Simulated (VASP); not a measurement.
Method: PBE GGA, VASP's PBE PAW potentials (set 64) (plane waves; VASP).

The input files of a VASP run:

### KPOINTS
```
kpoints
0
Gamma
 15 15 15
```

**INCAR**
```
# general
SYSTEM =Pd
PREC   =Normal
ENCUT  =400   # plane-wave cut-off (eV)
LREAL  =.FALSE.
LASPH  =.TRUE.

# electronic loop
EDIFF  =1E-6   # SCF stop (eV)
NELM   =100   # most electronic steps
ALGO   =Normal   # blocked Davidson
LMAXMIX=4   # l cut-off of mixed one-centre charges

# smearing
ISMEAR =1   # Methfessel-Paxton
SIGMA  =0.1   # width (eV)

# functional
GGA    =PE   # PBE

# ions
ISIF   =2   # forces and stress, cell fixed

# output
LWAVE  =.FALSE.
LCHARG =.FALSE.
```

POSCAR:
```
Pd
1
    0.0000000000     1.9198850000     1.9338420000
    1.9153160000     0.0000000000     1.9338420000
    1.9153160000     1.9198850000     0.0000000000
Pd
1
Direct
  0.0000000000   0.0000000000   0.0000000000
```

POTCAR, in this order: Pd (PBE.64 set). Program: vasp_std.

Estimate the energy per atom (σ→0), pressure, band gap (on the k-mesh).

| Property | Value |
|---|---|
| energy per atom (σ→0) | -5.176 eV/atom |
| band gap (on the k-mesh) | none (metal, semimetal or under 0.01 eV) |
| pressure | 140.7 kbar |

File OSZICAR:
```
...
DAV:   3    -0.546209186406E+01   -0.29712E+00   -0.29538E+00 10734   0.178E+01
DAV:   4    -0.546346416093E+01   -0.13723E-02   -0.13722E-02 10355   0.113E+00
DAV:   5    -0.546348006415E+01   -0.15903E-04   -0.15903E-04 10885   0.104E-01    0.861E+00
DAV:   6    -0.519532098270E+01    0.26816E+00   -0.11478E+00  9438   0.102E+01    0.424E+00
DAV:   7    -0.518036352553E+01    0.14957E-01   -0.16645E-02 10511   0.114E+00    0.211E+00
DAV:   8    -0.517598686115E+01    0.43767E-02   -0.12391E-03 10183   0.304E-01    0.803E-02
DAV:   9    -0.517598623310E+01    0.62805E-06   -0.85372E-06 11429   0.325E-02
   1 F= -.51759862E+01 E0= -.51762689E+01  d E =0.848025E-03
```

The compound is Pd in the fcc structure. The cell was not relaxed at this level, and it is slightly strained from cubic to face-centred orthorhombic. The run is one of a series of settings (PREC = Normal against the base run), some of them coarse on purpose.
